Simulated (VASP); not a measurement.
A 62-atom supercell of GaP (zinc blende) holds Ga vacancy with a neighbouring P vacancy in charge state +1. It is relaxed twice, with the total moment held at 1 and at 3 μB. Computed with PBE GGA, VASP's PBE PAW potentials (set 64) (plane waves; VASP). Numerical set-up: PREC = Normal, LREAL = Auto, ISYM = 0, NELECT = 247.0, EDIFF = 1E-5, 400 eV cut-off, 1×1×1 Γ-centred mesh, Gaussian smearing of 0.050 eV, potentials Ga P.

The cell is charged, with a uniform compensating background. The supercell is sampled at Γ alone, which is coarse: total energies, pressure and levels can be off, energies of defects by several tenths of an eV.

**Question.** Which spin state lies lower, and by how much?

**Answer.** The two are too close to call. The state with 3 μB comes out lower by 0.03 eV (energies extrapolated to zero smearing), but the state with 1 μB has partly filled levels, and its smearing term is itself 0.03 eV. Sampling at Γ alone adds a further uncertainty, so this run doesn't settle the order.

The cell is a supercell with a defect, built from GaP (zinc blende).
